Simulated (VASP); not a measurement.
Crystal: Ga2PN.

```xyz
16
Lattice="-2.4897 -4.9793 -2.4897 -4.9793 2.4897 2.4897 0.0000 4.9793 -4.9793" Properties=species:S:1:pos:R:3 pbc="T T T"
Ga   -2.4897    2.4897   -4.9793
Ga   -2.4897    0.0000   -2.4897
Ga    0.0000    2.4897   -2.4897
Ga    0.0000    0.0000    0.0000
Ga   -4.9793    2.4897   -2.4897
Ga   -2.4897    4.9793   -2.4897
Ga   -4.9793    0.0000    0.0000
Ga   -2.4897    2.4897    0.0000
N    -3.7345    1.2448   -6.2241
N    -3.7345   -1.2448   -3.7345
N    -1.2448    1.2448   -3.7345
N    -1.2448   -1.2448   -1.2448
P    -6.2241    1.2448   -3.7345
P    -3.7345    3.7345   -3.7345
P    -6.2241   -1.2448   -1.2448
P    -3.7345    1.2448   -1.2448
```

The cell comes from a database or a generator and needn't be the stable form of this composition.

- Program: VASP 6.6.1
- Task: relaxation of cell and atoms
- Functional: PBEsol
- Potentials or basis: VASP PAW PBE potentials, release 64 (Ga_d, N, P)
- Cutoff: 600 eV
- k mesh: 5 × 4 × 4
- Occupations: gaussian, width 0.02 eV
- Spin: no spin polarisation

At the start: pressure 5.0 GPa; volume 15.43 Å³/atom.

Problem. Where does the relaxation end?

Solution. Over 24 steps the energy falls by 288.6 meV/atom and the volume is 15.25 Å³/atom (-1.2 %); space group Cm (No. 8, to 0.05 Å).

The path:
```tsv
step	energy change (eV)	largest force (eV/Å)	pressure (GPa)	volume (Å³)
1	0.0000	4.4676	4.96	246.91
2	-3.5602	1.1618	-7.11	264.37
3	-3.5662	1.0450	-7.46	265.11
4	-4.3351	1.3070	2.35	240.60
5	-4.3669	1.1208	0.42	244.34
6	-4.5537	0.4031	0.90	242.47
7	-4.5562	0.4179	1.00	242.22
8	-4.5919	0.2905	-0.60	245.13
9	-4.5924	0.2575	-0.43	244.82
10	-4.6060	0.1538	-0.04	244.02
11	-4.6093	0.1493	0.31	243.38
12	-4.6147	0.0637	-0.05	244.01
13	-4.6148	0.0633	-0.02	243.95
14	-4.6162	0.0275	-0.06	243.99
15	-4.6162	0.0325	-0.06	244.00
16	-4.6165	0.0236	0.07	243.76
17	-4.6165	0.0236	0.07	243.75
18	-4.6168	0.0231	0.00	243.89
19	-4.6168	0.0267	-0.04	243.93
20	-4.6169	0.0333	-0.07	244.02
21	-4.6171	0.0220	-0.02	243.96
22	-4.6171	0.0158	0.01	243.92
23	-4.6172	0.0148	0.04	243.85
24	-4.6173	0.0092	-0.02	243.92
```

Final structure:
```
Ga N P
1.0
    -2.43535   -4.95535   -2.47159
    -4.96704    2.50779    2.50783
     0.00005    4.96744   -4.96742
Ga N P
8 4 4
Direct
  0.52147 0.22444 0.88038
  0.52147 0.22444 0.38038
  0.03890 0.03810 0.50972
  0.03890 0.03810 0.00972
  0.47726 0.78718 0.61930
  0.96050 0.45610 0.74014
  0.47726 0.78718 0.11930
  0.96050 0.45610 0.24014
  0.86697 0.29370 0.96676
  0.86697 0.29370 0.46676
  0.38910 0.08094 0.59728
  0.38910 0.08094 0.09728
  0.88137 0.81864 0.72033
  0.36443 0.55089 0.84109
  0.88137 0.81864 0.22033
  0.36443 0.55089 0.34109
```

Caveat: the PAW data sets were made with another functional, which shifts forces and pressure a little.

The PBEsol cell relaxation behind this (16 atoms in its input) took 31 min of wall time on 8 MPI ranks of Intel Xeon 6975P-C (Granite Rapids). Launch command: `mpirun -np 8 vasp_std > vasp.out`. The host was shared with other jobs.
